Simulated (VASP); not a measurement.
Data:

```
CELL_PARAMETERS angstrom
      5.42247     0.00000     0.00000
      0.00000     3.83427     0.00000
      0.00000     0.00000    26.53737
ATOMIC_POSITIONS crystal
  Cu 0.88436 0.00000 0.65054
  Cu 0.58915 0.50000 0.61282
  Cu 0.99775 0.00000 0.54305
  Cu 0.49775 0.50000 0.45695
  Cu 0.08915 0.00000 0.38718
  Cu 0.38436 0.50000 0.34946
  Cl 0.27239 0.00000 0.60960
  Cl 0.77539 0.50000 0.68849
  Cl 0.23095 0.00000 0.46715
  Cl 0.73095 0.50000 0.53285
  Cl 0.27539 0.00000 0.31151
  Cl 0.77239 0.50000 0.39040
```

All values below come from PBE GGA, VASP's PBE PAW potentials (set 64) (plane waves; VASP). Numerical set-up: PREC = Normal, EDIFF = 1E-5, 400 eV cut-off, 4×5×1 Γ-centred mesh, Gaussian smearing of 0.050 eV, potentials Cu Cl.

Problem. The ions are relaxed. What does this cell relax into?

Solution. 
```
CELL_PARAMETERS angstrom
      5.42247     0.00000     0.00000
      0.00000     3.83427     0.00000
      0.00000     0.00000    26.53737
ATOMIC_POSITIONS crystal
  Cu 0.92083 0.00000 0.66608
  Cu 0.64630 0.50000 0.61966
  Cu 0.92157 0.00000 0.57011
  Cu 0.42157 0.50000 0.42989
  Cu 0.14630 0.00000 0.38034
  Cu 0.42083 0.50000 0.33392
  Cl 0.27053 0.00000 0.61839
  Cl 0.75084 0.50000 0.70098
  Cl 0.23993 0.00000 0.46216
  Cl 0.73993 0.50000 0.53784
  Cl 0.25084 0.00000 0.29902
  Cl 0.77053 0.50000 0.38161
```

Problem. How much energy does the relaxation gain?

Solution. The energy (σ→0) changes by -26.8 meV/atom, in 46 ionic steps.

The cell is a thin slab with vacuum, built from CuCl (zinc blende): (110) face.
